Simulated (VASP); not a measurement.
All values below come from PBE GGA, VASP's PBE PAW potentials (set 64) (plane waves; VASP).

The input files of a VASP run:

**POSCAR**
```
In8P8
1.0
  0.0000000000   5.9567724126   5.9567724126
  5.9567724126   0.0000000000   5.9567724126
  5.9567724126   5.9567724126   0.0000000000
In P
8 8
Cartesian
  0.0000000000   0.0000000000   0.0000000000
  2.9783862063   2.9783862063   0.0000000000
  2.9783862063   0.0000000000   2.9783862063
  5.9567724126   2.9783862063   2.9783862063
  0.0000000000   2.9783862063   2.9783862063
  2.9783862063   5.9567724126   2.9783862063
  2.9783862063   2.9783862063   5.9567724126
  5.9567724126   5.9567724126   5.9567724126
  1.4891931032   1.4891931032   1.4891931032
  4.4675793095   4.4675793095   1.4891931032
  4.4675793095   1.4891931032   4.4675793095
  7.4459655158   4.4675793095   4.4675793095
  1.4891931032   4.4675793095   4.4675793095
  4.4675793095   7.4459655158   4.4675793095
  4.4675793095   4.4675793095   7.4459655158
  7.4459655158   7.4459655158   7.4459655158
```

File KPOINTS:
```
Automatic mesh
0
Gamma
4 4 4
0 0 0
```

INCAR:
```
# general
SYSTEM  = In8P8
PREC    = Accurate
ENCUT   = 400
LREAL   = Auto
LASPH   = .TRUE.

# electronic loop
EDIFF   = 1E-6
NELM    = 100
ALGO    = Normal
LMAXMIX = 4

# smearing
ISMEAR  = 0
SIGMA   = 0.05

# functional
GGA     = PE

# output
LWAVE   = .TRUE.
LCHARG  = .FALSE.
```

POTCAR, in this order: In_d P (PBE.64 set). Program: vasp_std.

Output of the run:

**OSZICAR**
```
       N       E                     dE             d eps       ncg     rms          rms(c)
DAV:   1     0.140853796761E+04    0.14085E+04   -0.54374E+04  1376   0.159E+03
DAV:   2     0.159941050887E+03   -0.12486E+04   -0.12135E+04  1376   0.448E+02
DAV:   3    -0.533401608311E+02   -0.21328E+03   -0.20330E+03  1568   0.204E+02
DAV:   4    -0.695939277393E+02   -0.16254E+02   -0.16044E+02  1664   0.546E+01
DAV:   5    -0.704434669101E+02   -0.84954E+00   -0.84655E+00  2056   0.110E+01    0.160E+01
DAV:   6    -0.673899148375E+02    0.30536E+01   -0.70165E+00  1786   0.182E+01    0.885E+00
DAV:   7    -0.672610519001E+02    0.12886E+00   -0.28075E+00  2104   0.506E+00    0.333E+00
DAV:   8    -0.672553272512E+02    0.57246E-02   -0.41746E-01  1804   0.404E+00    0.138E+00
DAV:   9    -0.672571135630E+02   -0.17863E-02   -0.11588E-01  1800   0.271E+00    0.599E-01
DAV:  10    -0.672539365256E+02    0.31770E-02   -0.27890E-02  1840   0.127E+00    0.102E-01
DAV:  11    -0.672545234873E+02   -0.58696E-03   -0.32165E-03  1808   0.195E-01    0.168E-01
DAV:  12    -0.672546397857E+02   -0.11630E-03   -0.34374E-04  2136   0.560E-02    0.281E-01
DAV:  13    -0.672545467923E+02    0.92993E-04   -0.58546E-04  1792   0.117E-01    0.143E-01
DAV:  14    -0.672545778740E+02   -0.31082E-04   -0.12954E-04  1416   0.278E-02    0.876E-02
DAV:  15    -0.672545776858E+02    0.18819E-06   -0.39516E-06  1296   0.940E-03
   1 F= -.67254578E+02 E0= -.67254578E+02  d E =-.362008E-11
```

### OUTCAR
```
------------------------ aborting loop because EDIFF is reached ----------------------------------------
  FORCE on cell =-STRESS in cart. coord.  units (eV):
  Direction    XX          YY          ZZ          XY          YZ          ZX
  --------------------------------------------------------------------------------------
  Total        0.0716760      0.0716760      0.0716760     -0.0000000     -0.0000000     -0.0000000
  in kB        0.2716572      0.2716572      0.2716572     -0.0000000     -0.0000000     -0.0000000
  external PRESSURE =       0.2716572 kB  Pullay stress =       0.0000000 kB
  volume of cell :      422.73
      direct lattice vectors                 reciprocal lattice vectors
     0.000000000  5.956772413  5.956772413    -0.083938073  0.083938073  0.083938073
     5.956772413  0.000000000  5.956772413     0.083938073 -0.083938073  0.083938073
     5.956772413  5.956772413  0.000000000     0.083938073  0.083938073 -0.083938073
  FREE ENERGIE OF THE ION-ELECTRON SYSTEM (eV)
  ---------------------------------------------------
  free  energy   TOTEN  =       -67.2545776858 eV

  energy  without entropy=      -67.2545776858  energy(sigma->0) =      -67.25457769
```
(Selected blocks of OUTCAR.)

The cell is a supercell.
